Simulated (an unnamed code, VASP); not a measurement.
# Te2Mo (MoTe2 monolayer) in two plane-wave programs, part 2 of 2

Aim: how closely do two programs agree when they are given the same cell, functional and k mesh?

VASP 6.6.1 and the unnamed code.

So far: Set-up; the unnamed code: band structure, PBE; VASP: band structure, PBE.

## 4. Side by side

Known differences besides the potentials themselves: the data sets hold 46 valence electrons in the unnamed code (default PAW (the set named soft_2) files) and 26 in VASP; the cutoff is 420 eV in the unnamed code and 370 eV in VASP. Total energies have different zeros and are not compared.

The two programs side by side:

```tsv
quantity	unnamed code	VASP	difference
gap over the path points (eV)	1.090	1.090	0.000
```

Levels at points of the path, from each program's valence-band top (eV; 4 filled, then empty):

```tsv
k (reciprocal lattice)	unnamed code	VASP
0.000 0.000 0.000	-1.63 -0.86 -0.86 -0.47 3.05 3.05 3.32	-1.63 -0.87 -0.87 -0.47 3.05 3.05 3.33
0.136 0.000 0.000	-1.43 -1.17 -0.77 -0.51 2.21 2.30 2.83	-1.43 -1.18 -0.77 -0.51 2.22 2.30 2.84
0.318 0.000 0.000	-1.93 -1.41 -0.94 -0.73 1.45 1.79 2.55	-1.93 -1.40 -0.94 -0.73 1.45 1.79 2.55
0.500 0.000 0.000	-2.26 -1.64 -0.74 -0.31 1.40 1.73 3.27	-2.27 -1.63 -0.73 -0.31 1.41 1.73 3.26
0.470 0.061 0.000	-2.33 -1.62 -1.00 -0.26 1.42 1.75 3.28	-2.34 -1.61 -1.00 -0.26 1.43 1.75 3.28
0.409 0.182 0.000	-2.70 -2.25 -1.63 -0.17 1.35 2.05 2.31	-2.70 -2.25 -1.62 -0.17 1.35 2.05 2.31
0.348 0.303 0.000	-2.92 -2.91 -1.73 -0.01 1.11 1.88 2.47	-2.92 -2.90 -1.72 -0.01 1.11 1.88 2.48
0.303 0.303 0.000	-2.91 -2.91 -1.69 -0.06 1.17 1.91 2.37	-2.91 -2.90 -1.68 -0.07 1.17 1.91 2.37
0.182 0.182 0.000	-2.58 -1.63 -0.92 -0.52 1.24 1.76 2.00	-2.58 -1.64 -0.91 -0.52 1.24 1.76 2.00
0.061 0.061 0.000	-1.51 -1.09 -0.73 -0.49 2.50 2.55 2.98	-1.51 -1.09 -0.73 -0.49 2.50 2.55 2.99
```

At this near-relaxed geometry the largest component of a force difference is 11 meV/Å. Among the levels compared at these points, filled levels agree within 12 meV and empty ones within 6 meV.

## 5. VASP: single point, PBE

A single point gives forces, pressure and levels at one fixed geometry, so differences don't come from the geometry; what else differs is listed under the comparison. The cell compared in this pair holds 207.37 Å³, against 130.97 Å³ for the pair before.

File INCAR:

```
SYSTEM = Te2Mo
PREC = Accurate
ENCUT = 370
EDIFF = 1E-08
NELM = 100
ISMEAR = 0
SIGMA = 0.01
LREAL = .FALSE.
ALGO = Normal
GGA = PE
NBANDS = 19
LASPH = .TRUE.
LORBIT = 11
LWAVE = .TRUE.
LCHARG = .FALSE.
KPAR = 8
```

File POSCAR:

```
Te2Mo
1.0
    3.5500000000      0.0000000000      0.0000000000
   -1.7750000000      3.0743901834      0.0000000000
    0.0000000000      0.0000000000     19.0000000000
Mo Te
1 2
Direct
    0.3333333333      0.6666666667      0.5000000000
    0.6666666667      0.3333333333      0.5952904824
    0.6666666667      0.3333333333      0.4047095176
```

File KPOINTS:

```
Automatic mesh
0
Gamma
9 9 1
0 0 0
```

Potentials, in the order of the species: Mo_sv_GW and Te_GW (PBE family, release 64).

Command:

```
> mpirun -np 8 vasp_std
```

Numbers of over 12 decimals in the logs are rounded to 6 here.

The program printed:

```text
[banner, memory and clock lines left out]
running    8 mpi-ranks, on    1 nodes
[...]
[... a notice as in an earlier step ...]

 LDA part: xc-table for (Slater+PW92), standard interpolation
 POSCAR, INCAR and KPOINTS ok, starting setup
[...]
entering main loop
       N       E                     dE             d eps       ncg     rms          rms(c)
DAV:   1     0.175477952908E+03    0.17548E+03   -0.10301E+04   592   0.824E+02
DAV:   2    -0.129036062623E+01   -0.17677E+03   -0.17359E+03   701   0.295E+02
DAV:   3    -0.202129494993E+02   -0.18923E+02   -0.18746E+02   696   0.952E+01
DAV:   4    -0.211475123408E+02   -0.93456E+00   -0.92798E+00   768   0.251E+01
[...]
DAV:  21    -0.188191000166E+02   -0.41065E-06   -0.16001E-08   580   0.602E-04    0.274E-05
DAV:  22    -0.188191001354E+02   -0.11877E-06   -0.36288E-09   456   0.267E-04    0.247E-05
DAV:  23    -0.188191001451E+02   -0.96607E-08   -0.39603E-10   384   0.138E-04
   1 F= -.18819100E+02 E0= -.18819100E+02  d E =-.265084E-28
 writing wavefunctions
```

From OUTCAR (step 5):

```text
  Total       -0.0747076     -0.0747076     -0.1596757      0.0000000     -0.0000000     -0.0000000
  in kB       -0.5772110     -0.5772110     -1.2336969      0.0000000     -0.0000000     -0.0000000
  external PRESSURE =      -0.7960396 kB  Pullay stress =       0.0000000 kB

 POSITION                                       TOTAL-FORCE (eV/Angst)
 -----------------------------------------------------------------------------------
     -0.00000      2.04959      9.50000        -0.000000      0.000000      0.000000
      1.77500      1.02480     11.31052         0.000000     -0.000000     -0.020388
      1.77500      1.02480      7.68948         0.000000     -0.000000      0.020388
 -----------------------------------------------------------------------------------
    total drift:                                0.000001     -0.000001     -0.000000

  FREE ENERGIE OF THE ION-ELECTRON SYSTEM (eV)
  ---------------------------------------------------
  free  energy   TOTEN  =       -18.8191001451 eV

  energy  without entropy=      -18.8191001451  energy(sigma->0) =      -18.81910015

[... 1 part as in an earlier step ...]

[... 2 further parts left out ...]
[key lines of the parts left out:]
E-fermi :  -0.1549
```

## 6. The unnamed code: single point, PBE

The same cell, functional, mesh and smearing now go to the unnamed code, which takes its cutoff from its data sets.

File input.yaml:

```yaml
crystal:
  lattice:
    - [3.55, 0.0, 0.0]
    - [-1.775, 3.0743901834, 0.0]
    - [0.0, 0.0, 19.0]
  atoms:
    - { symbol: Mo, position: [0.3333333333, 0.6666666667, 0.5] }
    - { symbol: Te, position: [0.6666666667, 0.3333333333, 0.5952904824] }
    - { symbol: Te, position: [0.6666666667, 0.3333333333, 0.4047095176] }
hamiltonian:
  xc: pbe
  pseudopotentials: { kind: paw }
kpoints:
  mp_grid: { grid: [9, 9, 1] }
scf:
  occupations: { method: gaussian, width: 0.01 }
  n_extra_bands: 4
output:
  forces: true
  eigenvalues: true
```

Command:

```
> dft run input.yaml --threads 2 --pin off --max-ram 4608MiB --backend cpu --events-out ev --progress --plain --runs-dir out
```

The program printed:

```text
[...]
Crystal: 3 atoms, lattice volume = 207.368 Å³
Basis set: ecut = 420 eV, 4005 PW (Γ), exchange–correlation on 48×48×256 points (8 copies of the dense FFT grid, shifted against one another)
Bands: 27, of which v1, the nominal top of the filled ones, is band 23 counted from 1 (22 counted from 0)
Symmetry: 12 space group operations
[...]
k-points: 12 of 81 (time reversal used)
[...]
max |Σ_I F_I| component: 1.85e-17 eV/Å
--- Band table (eV; the first three rows and the last of 12) ---
  k-point 0: bands = [... 19 lower, -0.2801, 0.4848, 0.4848, 0.8808, 4.3995, 4.3995, 4.6680, 4.6680]
  k-point 1: bands = [... 19 lower, -0.1441, 0.2701, 0.5873, 0.8599, 3.8053, 3.8314, 4.3264, 4.5343]
  k-point 2: bands = [... 19 lower, -0.1934, 0.2216, 0.3142, 0.6565, 2.9363, 3.4792, 3.6503, 4.7717]
  k-point 11: bands = [... 19 lower, -1.5731, -1.5635, -0.3863, 1.3486, 2.4387, 3.2152, 3.8523, 5.3595]
[key lines of the parts left out:]
SCF converged after 7 iterations
Free energy (F): -18916.729322 eV
Fermi energy:    1.893667 eV
```

It took 5.1 s on 2 threads of Arm Neoverse N1, shared host; peak memory 0.4 GiB; 9.3 s of CPU time.

## 7. Side by side

Both answers:

```tsv
quantity	unnamed code	VASP	difference
gap on the k mesh (eV)	1.090	1.090	0.000
```

At this near-relaxed geometry the largest component of a force difference is 11 meV/Å. A gap on the mesh is an upper bound, since the band edges may lie between its points.

## 8. Results

```yaml
difference_in_gap_over_the_path_points_band_structure_pbe: 0 eV
difference_in_gap_on_the_k_mesh_single_point_pbe: -1.4e-4 eV
```

The difference in gap on the k mesh is -1.4e-4 eV (single point, PBE), within the 0.08 eV picked in this series as the mark of a large difference. Such differences can come from data sets, numerical settings and the points named under the comparisons, not from the functional's error against experiment.

[Lines on the potential files, build, host, timing and source positions are cut from VASP's logs without a mark.]

[Logs are printed without paths, hosts, clocks, repeated set-up lines and the standing remarks that a program may print on its own settings, such as how far it seeks lower states.]

[Hosts, paths, dates, database ids (printed as entryN), source tags and the programs' standing remarks are cut or masked in the printed files.]
